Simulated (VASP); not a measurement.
Calculation: PBE GGA, VASP's PBE PAW potentials (set 64) (plane waves; VASP).

A VASP calculation is set up with these files.

**INCAR**
```
# general
SYSTEM =CsBr
PREC   =Accurate
ENCUT  =500   # plane-wave cut-off (eV)
LREAL  =.False.
LASPH  =.True.

# electronic loop
EDIFF  =1E-6   # SCF stop (eV)
NELM   =100   # most electronic steps
ALGO   =Normal   # blocked Davidson
LMAXMIX=4   # l cut-off of mixed one-centre charges

# smearing
ISMEAR =0   # Gaussian
SIGMA  =0.05

# functional
GGA    =PE   # PBE

# ions
IBRION =2
NSW    =40   # most ionic steps
ISIF   =3
EDIFFG =-0.02
PSTRESS=300   # kbar

# output
LWAVE  =.False.
LCHARG =.False.
```

### POSCAR
```
CsBr
1
    3.6309399304     0.0000000000     0.0000000000
    0.0000000000     3.6309399304    -0.0000000000
   -0.0000000000    -0.0000000000     3.6309399304
Cs Br
1 1
Direct
  0.0000000000   0.0000000000   0.0000000000
  0.5000000000   0.5000000000   0.5000000000
```

### KPOINTS
```
Automatic mesh
0
Gamma
7 7 7
0 0 0
```

POTCAR, in this order: Cs_sv Br (PBE.64 set). Program: vasp_std.

Unless said otherwise, spin-orbit coupling is left out, though it shifts the bands of the heavy elements here.

Task: Estimate the energy per atom (σ→0) and band gap (on the k-mesh).

Result: 
| Item | Result |
|---|---|
| energy per atom (σ→0) | -2.034 eV/atom |
| band gap (on the k-mesh) | 3.24 eV |

File OSZICAR:
```
...
DAV:   6    -0.409748860363E+01    0.20413E+00   -0.30723E-01   504   0.391E+00    0.203E+00
DAV:   7    -0.406704845058E+01    0.30440E-01   -0.18347E-01   580   0.292E+00    0.734E-01
DAV:   8    -0.406844465656E+01   -0.13962E-02   -0.15833E-02   544   0.988E-01    0.715E-02
DAV:   9    -0.406826896933E+01    0.17569E-03   -0.55861E-04   592   0.208E-01    0.373E-02
DAV:  10    -0.406829233940E+01   -0.23370E-04   -0.23641E-04   560   0.106E-01    0.208E-02
DAV:  11    -0.406828663111E+01    0.57083E-05   -0.58725E-05   544   0.558E-02    0.742E-03
DAV:  12    -0.406828580258E+01    0.82852E-06   -0.31727E-06   528   0.154E-02
   1 F= 0.48950128E+01 E0= 0.48950128E+01  d E =0.489501E+01
```

The compound is CsBr in the CsCl type structure. It was relaxed first under an external pressure of 30 GPa. With PSTRESS set, F and E0 in the last line of OSZICAR include the pV term (an enthalpy), while the energy per atom in the table leaves it out.
